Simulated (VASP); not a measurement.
Given:

```xyz
2
Lattice="0.0000 2.8098 2.8671 2.8098 0.0000 2.8671 2.8098 2.8098 0.0000" Properties=species:S:1:pos:R:3 pbc="T T T"
Zn     0.0000     0.0000     0.0000
Se     1.4049     1.4049     1.4336
```

These are PBE GGA, VASP's PBE PAW potentials (set 64) (plane waves; VASP) values and carry that method's errors. Settings: 480 eV cut-off, 8×8×8 Γ-centred mesh, Gaussian smearing of 0.050 eV, potentials Zn Se.

Problem. Estimate the energy per atom (σ→0), pressure, band gap (on the k-mesh) with the smallest direct gap where there is one.

Solution. 
```json
{
  "band gap (on the k-mesh)": "1.28 eV",
  "smallest direct gap (on the k-mesh)": "1.28 eV",
  "energy per atom (σ→0)": "-290.2 kJ/mol of atoms",
  "pressure": "2.68 GPa"
}
```

Only differences to runs with the same potentials and settings are physical.

The compound is ZnSe in the zinc blende structure. This cell was strained or had an atom moved on purpose.
